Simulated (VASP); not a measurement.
**SrB2Ir2: single point with PBE**

Slab: SrB2Ir2, a slab with vacuum.

```
Sr B Ir
1.0
     6.11600    0.00000    0.00000
    -1.47158    5.43361    0.00000
     0.00000    0.00000   13.88218
Sr B Ir
2 4 4
Direct
  0.73305 0.41599 0.30666
  0.47550 0.57302 0.04753
  0.82335 0.89447 0.19953
  0.93901 0.41620 0.08396
  0.37497 0.07031 0.16222
  0.27268 0.54881 0.27163
  0.69878 0.08826 0.08149
  0.10300 0.26643 0.17545
  0.47944 0.85438 0.25863
  0.06513 0.72702 0.19115
```

The cell was built by a generator and needn't be a form met in nature.

```json
{"Program": "VASP 6.6.1", "Task": "single point", "Functional": "PBE", "Potentials or basis": "VASP PAW PBE potentials, release 64 (Sr_sv, B, Ir)", "Cutoff": "520 eV", "k mesh": "3 × 3 × 1", "Occupations": "methfessel-paxton, width 0.15 eV", "Spin": "no spin polarisation"}
```

```yaml
Largest_force: 4.815 eV/Å
Band_gap_on_the_k_mesh: 0.05 eV, indirect (least direct gap 0.11 eV)
```

Forces on the atoms (eV/Å):
```
Sr  -0.843 -0.520  0.503
Sr   0.314 -0.588 -0.046
B   -2.182  0.743  0.208
B   -1.169  0.962  0.061
B   -0.532  0.275 -1.091
B   -1.434 -2.474 -0.442
Ir  -1.256  0.991  2.787
Ir   2.763 -3.121  2.353
Ir   4.014  2.567 -0.698
Ir   0.326  1.166 -3.635
```

Levels at points of the mesh, in eV from the valence-band top:
```
           k point  band 30  band 31  band 32  band 33  band 34  band 35  band 36  band 37  band 38  band 39
(0.00, 0.00, 0.00)    -1.25    -1.01    -0.80    -0.37    -0.01     0.20     0.78     1.11     1.56     1.73
```

Wall time 110 s on 1 thread of Intel(R) Xeon(R) 6975P-C (Granite Rapids), with other jobs on the host, peak memory 0.54 GiB.

Caveat: spin-orbit coupling is left out, which moves the levels of the heavy elements.
